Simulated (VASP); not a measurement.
A VASP calculation is set up with these files.

**INCAR**
```
SYSTEM  =  CaO
PREC  =  Accurate; ENCUT  =  600; LREAL  =  .FALSE.
LASPH  =  .TRUE.
EDIFF  =  1E-7; NELM  =  100; ALGO  =  Normal
ISMEAR  =  0; SIGMA  =  0.05
GGA  =  PE
ISIF  =  2
LWAVE  =  .FALSE.; LCHARG  =  .FALSE.
```

### KPOINTS
```
Automatic mesh
0
Gamma
10 10 10
0 0 0
```

### POSCAR
```
CaO
1
    0.0000000000     2.4195481199     2.4195481199
    2.4195481199    -0.0000000000     2.4195481199
    2.4195481199     2.4195481199     0.0000000000
Ca O
1 1
Direct
  0.0000000000   0.0000000000   0.0000000000
  0.5154987618   0.4845012382   0.5154987618
```

POTCAR, in this order: Ca_sv O (PBE.64 set). Program: vasp_std.

Problem. Write an equivalent input for Quantum ESPRESSO's pw.x.

Solution. One equivalent input (not run):
```
&CONTROL
  calculation = 'scf'
  pseudo_dir = './pseudo'
  outdir = './out'
  tprnfor = .true.
  tstress = .true.
/
&SYSTEM
  ibrav = 0
  nat = 2
  ntyp = 2
  ecutwfc = 84
  occupations = 'smearing'
  smearing = 'gaussian'
  degauss = 0.003675
  input_dft = 'pbe'
/
&ELECTRONS
  conv_thr = 7.3e-09
  electron_maxstep = 100
/
ATOMIC_SPECIES
  Ca 40.078 Ca.upf
  O 15.999 O.upf
CELL_PARAMETERS angstrom
     0.0000000    2.4195481    2.4195481
     2.4195481   -0.0000000    2.4195481
     2.4195481    2.4195481    0.0000000
ATOMIC_POSITIONS crystal
  Ca   0.0000000  0.0000000  0.0000000
  O    0.5154988  0.4845012  0.5154988
K_POINTS automatic
  10 10 10 0 0 0
```
Limits of the translation: the potentials are each code's own (VASP's PAW set, PseudoDojo norm-conserving files in pw.x), so ENCUT and ecutwfc are chosen apart and not converted; conv_thr bounds pw.x's estimated SCF error, while EDIFF bounds the energy change between steps.

The compound is CaO in the rock salt structure. This cell was strained or had an atom moved on purpose.
